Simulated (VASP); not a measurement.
Computed with PBEsol GGA, VASP's PBE PAW potentials (set 64) (plane waves; VASP 6.6.1).

VASP ran on this input.

**POSCAR**
```
Mo2N
4.9744360
 -0.4235023044   0.4235023044   0.8008069185
  0.4235023044  -0.4235023044   0.8008069185
  0.4235023044   0.4235023044  -0.8008069185
Mo N
4 2
Cartesian
 -0.0000000000   0.0000000000   0.4170727034
  0.4235023044   0.0000000000   0.0166692441
  0.4235023044   0.0000000000   0.7841376744
  0.4235023044   0.4235023044   0.3837342151
  0.0000000000   0.0000000000   0.0000000000
  0.0000000000   0.4235023044   0.4004034592
```

KPOINTS:
```
k-points along high-symmetry lines
10
Line-mode
Reciprocal
  0.000000   0.000000   0.000000 ! GAMMA
  0.000000   0.000000   0.500000 ! X

  0.000000   0.000000   0.500000 ! X
  0.250000   0.250000   0.250000 ! P

  0.250000   0.250000   0.250000 ! P
  0.000000   0.500000   0.000000 ! N

  0.000000   0.500000   0.000000 ! N
  0.000000   0.000000   0.000000 ! GAMMA

  0.000000   0.000000   0.000000 ! GAMMA
  0.500000   0.500000  -0.500000 ! M

  0.500000   0.500000  -0.500000 ! M
  0.318906   0.681094  -0.318906 ! S

 -0.318906   0.318906   0.318906 ! S_0
  0.000000   0.000000   0.000000 ! GAMMA

  0.000000   0.000000   0.500000 ! X
 -0.137812   0.137812   0.500000 ! R

  0.500000   0.500000  -0.137812 ! G
  0.500000   0.500000  -0.500000 ! M
```

**INCAR**
```
# general
SYSTEM   =  Mo2N
PREC     =  Accurate
ENCUT    =  520   # plane-wave cut-off (eV)
LREAL    =  .False.   # projection in real space or not
LASPH    =  .True.   # aspherical one-centre terms
ICHARG   =  11   # fixed density

# electronic loop
EDIFF    =  1E-7   # SCF stop (eV)
NELM     =  100   # most electronic steps
ALGO     =  Normal   # blocked Davidson
LMAXMIX  =  4   # l cut-off of mixed one-centre charges

# smearing
ISMEAR   =  0   # Gaussian
SIGMA    =  0.05   # width (eV)

# functional
GGA      =  PS

# output
LWAVE    =  .False.
LCHARG   =  .False.
LORBIT   =  11   # lm-projected
```

POTCAR, in this order: Mo_sv N (PBE.64 set). Program: vasp_std. Read from the step before: CHGCAR.

The run wrote:

File OSZICAR:
```
       N       E                     dE             d eps       ncg     rms          rms(c)
DAV:   1     0.783302699065E+03    0.78330E+03   -0.42022E+04  7052   0.180E+03
DAV:   2    -0.263143945781E+02   -0.80962E+03   -0.78956E+03  7651   0.552E+02
DAV:   3    -0.653378018121E+02   -0.39023E+02   -0.37834E+02  9680   0.108E+02
DAV:   4    -0.661575740703E+02   -0.81977E+00   -0.79635E+00  8470   0.133E+01
DAV:   5    -0.661811891221E+02   -0.23615E-01   -0.23565E-01  8660   0.192E+00
DAV:   6    -0.661817770420E+02   -0.58792E-03   -0.58761E-03  8599   0.268E-01
DAV:   7    -0.661818001962E+02   -0.23154E-04   -0.23152E-04  7901   0.438E-02
DAV:   8    -0.661818008239E+02   -0.62763E-06   -0.62740E-06  7894   0.736E-03
DAV:   9    -0.661818008518E+02   -0.27905E-07   -0.29556E-07  6260   0.145E-03
   1 F= -.66181801E+02 E0= -.66177653E+02  d E =-.829486E-02
```

### OUTCAR
```
 val. band max:       13.2013674092   @ k =   0.0000   0.1111   0.0000

 cond. band min:      13.2243326264   @ k =   0.0833   0.4167   0.0833



 k-point     1 :       0.0000    0.0000    0.0000
  band No.  band energies     occupation
      1     -48.5033      2.00000
      2     -48.2969      2.00000
      3     -48.2880      2.00000
      4     -48.2545      2.00000
      5     -23.1070      2.00000
      6     -22.8426      2.00000
      7     -22.8426      2.00000
      8     -22.8347      2.00000
      9     -22.8347      2.00000
     10     -22.5816      2.00000
     11     -22.5649      2.00000
     12     -22.3965      2.00000
     13     -22.3965      2.00000
     14     -22.1311      2.00000
     15     -21.9290      2.00000
     16     -21.9290      2.00000
     17      -4.4745      2.00000
     18      -3.9219      2.00000
     19       6.1444      2.00000
     20       7.1552      2.00000
     21       7.1552      2.00000
     22       7.4045      2.00000
     23       7.6204      2.00000
     24       7.7289      2.00000
     25       7.7289      2.00000
     26       7.8249      2.00000
     27       8.5437      2.00000
     28      10.9581      2.00000
     29      10.9581      2.00000
     30      11.6322      2.00000
     31      12.2258      2.00000
     32      12.2258      2.00000
     33      12.5436      2.00000
     34      12.5436      2.00000
     35      12.8069      2.00000
     36      13.4503      0.00000
     37      14.9238      0.00000
     38      15.6149      0.00000
     39      15.6611      0.00000

 k-point     2 :       0.0000    0.0000    0.0556
  band No.  band energies     occupation
      1     -48.5002      2.00000
      2     -48.2981      2.00000
      3     -48.2893      2.00000
      4     -48.2550      2.00000
      5     -23.0996      2.00000
      6     -22.8669      2.00000
      7     -22.8649      2.00000
      8     -22.8314      2.00000
      9     -22.8214      2.00000
     10     -22.5651      2.00000
...
```

The density is held fixed in this step, so its total energy and stress have no physical meaning. The crystal is a metal at this level: bands 33 and 34 are partly filled at X, so the "val. band max" and "cond. band min" lines don't mark a gap.

The structure comes from a measured Mo2N entry (I4_1/amd) of the Crystallography Open Database, whose conditions weren't checked. It was relaxed first.
